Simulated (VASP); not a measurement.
A convergence study with VASP on Na2O (antifluorite): one setting is varied, all else stays as given below, so the limit is that of these other settings. Each run relaxes cell and ions from the cell shown. The basis is that of the starting cell, so low cut-offs carry a Pulay error.

```
CELL_PARAMETERS angstrom
      0.00000     2.77500     2.77500
      2.77500     0.00000     2.77500
      2.77500     2.77500     0.00000
ATOMIC_POSITIONS crystal
  Na 0.25000 0.25000 0.25000
  Na 0.75000 0.75000 0.75000
  O  0.00000 0.00000 0.00000
```

Method: PBE GGA, VASP's PBE PAW potentials (set 64) (plane waves; VASP). The tightest run used: 800 eV cut-off, 6×6×6 Γ-centred mesh, Gaussian smearing of 0.050 eV, potentials Na_pv O.

Gaps are read on the run's mesh, which can miss a band edge.

| setting | relaxed volume (Å³/atom) | E (eV/atom) | gap on the mesh (eV) | plane waves |
|---|---|---|---|---|
| ENCUT = 250 | 11.009 | -4.2953 | 3.091 | 392 |
| ENCUT = 300 | 12.268 | -3.8984 | 2.606 | 531 |
| ENCUT = 350 | 13.224 | -3.7760 | 2.269 | 650 |
| ENCUT = 400 | 13.932 | -3.7489 | 2.060 | 791 |
| ENCUT = 450 | 14.353 | -3.7425 | 1.944 | 941 |

Question: These are the cheaper rows. Estimate the results at ENCUT = 800, and how far the last row shown lies from them.

Answer: 
| quantity | tightest run | last row shown is off by |
|---|---|---|
| relaxed volume (Å³/atom) | 14.577 | -0.224 |
| E (eV/atom) | -3.7437 | 0.0013 |
| gap on the mesh (eV) | 1.888 | 0.056 |

Left out are rungs that failed or repeat a setting and relaxations that didn't move; long series are thinned to 24 rows.

The compound is Na2O in the antifluorite structure.
